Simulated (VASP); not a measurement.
# CsSnH3 (Pm-3m) in VASP: vibrations by perturbation theory with LDA

Aim: the vibrations by perturbation theory of CsSnH3 with LDA.

Program: VASP 6.6.1. These are calculated values, not measurements. Logs are shortened: lines on timing, memory, paths and dates and some standing lists are left out, and cuts for length are marked.

## Step 1: The cell of the first run

It takes space group Pm-3m (No. 221, cubic). The conventional cell has a = 4.348 Å, b = 4.348 Å, c = 4.348 Å, α = 90.00°, β = 90.00°, γ = 90.00°. Cs (site symmetry m-3m) has 12 H at 3.07 Å and 8 Sn at 3.77 Å within 4.0 Å. Sn (site symmetry m-3m) has 6 H at 2.17 Å within 2.9 Å. Within 2.9 Å of H (site symmetry 4/mmm) lie 2 Sn at 2.17 Å.

## Step 2: Vibrations by perturbation theory, LDA

Input file INCAR:

```
PREC = Accurate ; ENCUT = 520
EDIFF = 1E-8 ; ISMEAR = 1
SIGMA = 0.27211 ; LREAL = F
LASPH = T ; NELM = 80
ALGO = Normal ; ISIF = 2
LWAVE = F ; LCHARG = T
IBRION = 8 ; NSW = 1
```

Input file KPOINTS:

```
regular mesh
0
Gamma
  6 6 6
```

Input file POSCAR:

```
CsSnH3
1.0
    4.3477816057      0.0000000000      0.0000000000
    0.0000000000      4.3477816057      0.0000000000
    0.0000000000      0.0000000000      4.3477816057
Cs Sn H
1 1 3
Direct
    0.0000000000      0.0000000000      0.0000000000
    0.5000000000      0.5000000000      0.5000000000
    0.5000000000      0.5000000000      0.0000000000
    0.5000000000      0.0000000000      0.5000000000
    0.0000000000      0.5000000000      0.5000000000
```

Potentials or basis: VASP PAW LDA potentials, release 64 (Cs_sv, Sn_d, H).

Started as:

```
cat potpaw_LDA.64/Cs_sv/POTCAR potpaw_LDA.64/Sn_d/POTCAR potpaw_LDA.64/H/POTCAR > POTCAR
mpirun -np 1 vasp_std > vasp.out
```

OUTCAR:

```text
PREC = Accurate
   ENCUT = 520
   EDIFF = 1E-8
   ISMEAR = 1
   LREAL = F
   LASPH = T
   NELM = 80
   ISIF = 2
   IBRION = 8
   NSW = 1

 ion  position               nearest neighbor table
   1  0.000  0.000  0.000-
   2  0.500  0.500  0.500-   3 2.17   4 2.17   5 2.17   3 2.17   4 2.17   5 2.17
   3  0.500  0.500  0.000-   2 2.17   2 2.17
   4  0.500  0.000  0.500-   2 2.17   2 2.17
   5  0.000  0.500  0.500-   2 2.17   2 2.17

  LATTYP: Found a simple cubic cell.
 ALAT       =     4.3477816057

  Lattice vectors:

 A1 = (   4.3477816057,   0.0000000000,   0.0000000000)
 A2 = (   0.0000000000,   4.3477816057,   0.0000000000)
 A3 = (   0.0000000000,   0.0000000000,   4.3477816057)

Analysis of symmetry for initial positions (statically):
=====================================================================
 Subroutine PRICEL returns:
 Original cell was already a primitive cell.

 Routine SETGRP: Setting up the symmetry group for a
 simple cubic supercell.

 Subroutine GETGRP returns: Found 48 space group operations
 (whereof 48 operations were pure point group operations)
 out of a pool of 48 trial point group operations.

The static configuration has the point symmetry O_h .

Analysis of symmetry for dynamics (positions and initial velocities):
=====================================================================
 Subroutine PRICEL returns:
 Original cell was already a primitive cell.

 Routine SETGRP: Setting up the symmetry group for a
 simple cubic supercell.

 Subroutine GETGRP returns: Found 48 space group operations
 (whereof 48 operations were pure point group operations)
 out of a pool of 48 trial point group operations.

The dynamic configuration has the point symmetry O_h .

 Subroutine INISYM returns: Found 48 space group operations
 (whereof 48 operations are pure point group operations),
 and found     1 'primitive' translations

----------------------------------------------------------------------------------------

                                     Primitive cell

  volume of cell :      82.1870

  direct lattice vectors                    reciprocal lattice vectors
     4.347781606  0.000000000  0.000000000     0.230002353  0.000000000  0.000000000
     0.000000000  4.347781606  0.000000000     0.000000000  0.230002353  0.000000000
     0.000000000  0.000000000  4.347781606     0.000000000  0.000000000  0.230002353

  length of vectors
     4.347781606  4.347781606  4.347781606     0.230002353  0.230002353  0.230002353

  position of ions in fractional coordinates (direct lattice)
     0.000000000  0.000000000  0.000000000
     0.500000000  0.500000000  0.500000000
     0.500000000  0.500000000  0.000000000
     0.500000000  0.000000000  0.500000000
     0.000000000  0.500000000  0.500000000

  ion indices of the primitive-cell ions
   primitive index   ion index
                 1           1
                 2           2
                 3           3
                 4           4
                 5           5

----------------------------------------------------------------------------------------

 KPOINTS: regular mesh

Automatic generation of k-mesh.
 Grid dimensions read from file:
 generate k-points for:    6    6    6

 Generating k-lattice:

  Cartesian coordinates                     Fractional coordinates (reciprocal lattice)
     0.038333726  0.000000000  0.000000000     0.166666667  0.000000000  0.000000000
     0.000000000  0.038333726  0.000000000     0.000000000  0.166666667  0.000000000
     0.000000000  0.000000000  0.038333726     0.000000000  0.000000000  0.166666667

[... 88 lines left out ...]

--------------------------------------- Ionic step        1  -------------------------------------------

 number of electron      25.9999997 magnetization

 Free energy of the ion-electron system (eV)
  ---------------------------------------------------
  ext. energy  EPLUGINS =         0.00000000
  ---------------------------------------------------
  free energy    TOTEN  =       -15.89435666 eV

  energy without entropy =      -15.89043997  energy(sigma->0) =      -15.89305110

 E-fermi :   4.3874     XC(G=0):  -9.4784

 val. band max:        4.3701757625   @ k =   0.3333   0.0000   0.0000
 cond. band min:       4.4001379867   @ k =   0.5000   0.1667   0.0000
 fundamental gap:      0.0299622241
 Fermi energy:         4.3874244768

 k-point     1 :       0.0000    0.0000    0.0000
  band No.  band energies     occupation
      1     -18.1362      2.00000
      2     -17.1850      2.00000
      3     -17.1850      2.00000
      4     -17.1495      2.00000
      5     -17.1495      2.00000
      6     -17.1495      2.00000
[... 379 lines left out ...]
      6     -17.1442      2.00000
[... 9 lines left out ...]
     16       9.1393     -0.00000
     17      10.9764      0.00000

------------------------ aborting loop because EDIFF is reached ----------------------------------------

  FORCE on cell =-STRESS in cart. coord.  units (eV):
  Direction    XX          YY          ZZ          XY          YZ          ZX
  --------------------------------------------------------------------------------------
  -------------------------------------------------------------------------------------
  Total        0.0436957      0.0436957      0.0436957      0.0000000      0.0000000     -0.0000000
  in kB        0.8518159      0.8518159      0.8518159      0.0000000      0.0000000     -0.0000000
  external PRESSURE =       0.8518159 kB  Pullay stress =       0.0000000 kB

 VOLUME and BASIS-vectors are now :
 -----------------------------------------------------------------------------
  energy-cutoff  :      520.00
  volume of cell :       82.19
      direct lattice vectors                 reciprocal lattice vectors
     4.347781606  0.000000000  0.000000000     0.230002353  0.000000000  0.000000000
     0.000000000  4.347781606  0.000000000     0.000000000  0.230002353  0.000000000
     0.000000000  0.000000000  4.347781606     0.000000000  0.000000000  0.230002353

 POSITION                                       TOTAL-FORCE (eV/Angst)
 -----------------------------------------------------------------------------------
      0.00000      0.00000      0.00000         0.000000      0.000000      0.000000
      2.17389      2.17389      2.17389         0.000000      0.000000      0.000000
      2.17389      2.17389      0.00000         0.000000      0.000000      0.000000
      2.17389      0.00000      2.17389         0.000000      0.000000      0.000000
      0.00000      2.17389      2.17389         0.000000      0.000000      0.000000
 -----------------------------------------------------------------------------------
    total drift:                                0.000000      0.000000     -0.000000

  FREE ENERGIE OF THE ION-ELECTRON SYSTEM (eV)
  ---------------------------------------------------
  free  energy   TOTEN  =       -15.8943566610 eV

  energy  without entropy=      -15.8904399731  energy(sigma->0) =      -15.89305110

[... ionic steps 2 to 9 ...]

--------------------------------------- Ionic step       10  -------------------------------------------

------------------------ aborting loop because EDIFF is reached ----------------------------------------

[... ionic steps 11 to 11 ...]

--------------------------------------- Ionic step       12  -------------------------------------------

 Free energy of the ion-electron system (eV)
  ---------------------------------------------------
  ---------------------------------------------------
  free energy    TOTEN  =        -0.01795219 eV

  energy without entropy =       -0.01795218

------------------------ aborting loop because EDIFF is reached ----------------------------------------

 INTERNAL STRAIN TENSOR  FOR ION    3  DIRECTION 3   (eV/Angst):
 -----------------------------------------------------------------------------
     0.00525  0.00000  0.00000
     0.00000  0.00525 -0.00000
     0.00000  0.00000  0.00098

 INTERNAL STRAIN TENSOR FOR ION    5 for displacements in x,y,z  (eV/Angst):
          X           Y           Z          XY          YZ          ZX
  --------------------------------------------------------------------------------
  x     0.00000     0.00000     0.00000     0.00000     0.00000     0.00000
  y     0.00000     0.00000     0.00000     0.00000     0.00000     0.00000
  z     0.00000     0.00000     0.00000     0.00000     0.00000     0.00000

 SECOND DERIVATIVES (NOT SYMMETRIZED)
 ------------------------------------
               1X          1Y          1Z          2X          2Y          2Z          3X          3Y          3Z          4X          4Y          4Z          5X          5Y          5Z
  1X    -1.952194   -0.000000   -0.000000    2.189187   -0.000000   -0.000000    0.443085    0.000000    0.000000    0.443085    0.000000   -0.000000   -1.123162   -0.000000    0.000000
  1Y    -0.000000   -1.952194   -0.000000   -0.000000    2.189187   -0.000000    0.000000    0.443085    0.000000   -0.000000   -1.123162    0.000000    0.000000    0.443085   -0.000000
  1Z    -0.000000   -0.000000   -1.952194   -0.000000   -0.000000    2.189187   -0.000000    0.000000   -1.123162   -0.000000    0.000000    0.443085    0.000000   -0.000000    0.443085
  2X     2.174733    0.000000   -0.000000   -0.029585    0.000000    0.000000    1.197339    0.000000   -0.000000    1.197339    0.000000   -0.000000   -4.539826   -0.000000   -0.000000
  2Y     0.000000    2.174733   -0.000000    0.000000   -0.029585    0.000000   -0.000000    1.197339   -0.000000   -0.000000   -4.539826   -0.000000    0.000000    1.197339   -0.000000
  2Z     0.000000   -0.000000    2.174733    0.000000   -0.000000   -0.029585    0.000000   -0.000000   -4.539826    0.000000   -0.000000    1.197339    0.000000   -0.000000    1.197339
  3X     0.440443    0.000000    0.000000    1.203813    0.000000    0.000000   -1.442878    0.000000    0.000000    0.000021    0.000000    0.000000   -0.201398    0.000000    0.000000
  3Y     0.000000    0.440443    0.000000    0.000000    1.203813    0.000000    0.000000   -1.442878    0.000000    0.000000   -0.201398    0.000000    0.000000    0.000021    0.000000
  3Z     0.000000   -0.000000   -1.121562    0.000000   -0.000000   -4.547088    0.000000   -0.000000    6.065528   -0.000000    0.000000   -0.198439    0.000000   -0.000000   -0.198439
  4X     0.440443    0.000000    0.000000    1.203813    0.000000    0.000000    0.000021    0.000000    0.000000   -1.442878    0.000000    0.000000   -0.201398    0.000000    0.000000
  4Y     0.000000   -1.121562    0.000000   -0.000000   -4.547088    0.000000   -0.000000   -0.198439   -0.000000   -0.000000    6.065528   -0.000000    0.000000   -0.198439    0.000000
  4Z     0.000000    0.000000    0.440443    0.000000    0.000000    1.203813    0.000000    0.000000   -0.201398    0.000000    0.000000   -1.442878    0.000000    0.000000    0.000021
  5X    -1.121562    0.000000    0.000000   -4.547088   -0.000000   -0.000000   -0.198439    0.000000   -0.000000   -0.198439    0.000000    0.000000    6.065528   -0.000000   -0.000000
  5Y     0.000000    0.440443    0.000000    0.000000    1.203813    0.000000    0.000000    0.000021    0.000000    0.000000   -0.201398    0.000000    0.000000   -1.442878    0.000000
  5Z     0.000000    0.000000    0.440443    0.000000    0.000000    1.203813    0.000000    0.000000   -0.201398    0.000000    0.000000    0.000021    0.000000    0.000000   -1.442878

 Eigenvectors and eigenvalues of the dynamical matrix
 ----------------------------------------------------

   1 f  =   18.946257 THz   119.042844 2PiTHz  631.979112 cm-1    78.355388 meV
             X         Y         Z           dx          dy          dz
      0.000000  0.000000  0.000000    -0.029709    0.016110   -0.000018
      2.173891  2.173891  2.173891    -0.084525    0.045835   -0.000052
      2.173891  2.173891  0.000000     0.618048   -0.335149    0.000017
      2.173891  0.000000  2.173891     0.618048   -0.015041    0.000383
      0.000000  2.173891  2.173891     0.027737   -0.335149    0.000383
[... 105 lines left out ...]
  15 f/i=   38.633754 THz   242.743035 2PiTHz 1288.683319 cm-1   159.776296 meV
             X         Y         Z           dx          dy          dz
      0.000000  0.000000  0.000000     0.016391   -0.000158   -0.000000
      2.173891  2.173891  2.173891     0.069091   -0.000664   -0.000000
      2.173891  2.173891  0.000000     0.027483   -0.000264    0.000000
      2.173891  0.000000  2.173891     0.027483    0.009585    0.000000
      0.000000  2.173891  2.173891    -0.996672   -0.000264   -0.000000

--------------------------------------------------------------------------------------------------------

 ELASTIC MODULI CONTR FROM IONIC RELAXATION (kBar)
 Direction    XX          YY          ZZ          XY          YZ          ZX
 --------------------------------------------------------------------------------
 XX           0.0000      0.0000      0.0000      0.0000      0.0000      0.0000
 YY           0.0000      0.0000      0.0000      0.0000      0.0000      0.0000
 ZZ           0.0000      0.0000      0.0000      0.0000      0.0000      0.0000
 XY           0.0000      0.0000      0.0000      0.0000      0.0000      0.0000
 YZ           0.0000      0.0000      0.0000      0.0000      0.0000      0.0000
 ZX           0.0000      0.0000      0.0000      0.0000      0.0000      0.0000
 --------------------------------------------------------------------------------
```

It took 2.4 min on 1 thread of Intel Xeon Platinum 8559C (Emerald Rapids), shared host; peak memory 0.37 GiB.

What came out:

```
Highest phonon frequency at Γ, LO-TO splitting left out : 632 cm⁻¹
Most unstable mode                                      : 1289i cm⁻¹
```

Phonon frequencies in cm⁻¹ (negative: imaginary):
```
              q point                                               frequencies
(0.000, 0.000, 0.000)  -1289 -1289 -1289 0 0 0 91 91 91 626 626 626 632 632 632
```

Caveat: some modes are imaginary; spin-orbit coupling is left out, which moves the levels of the heavy elements.
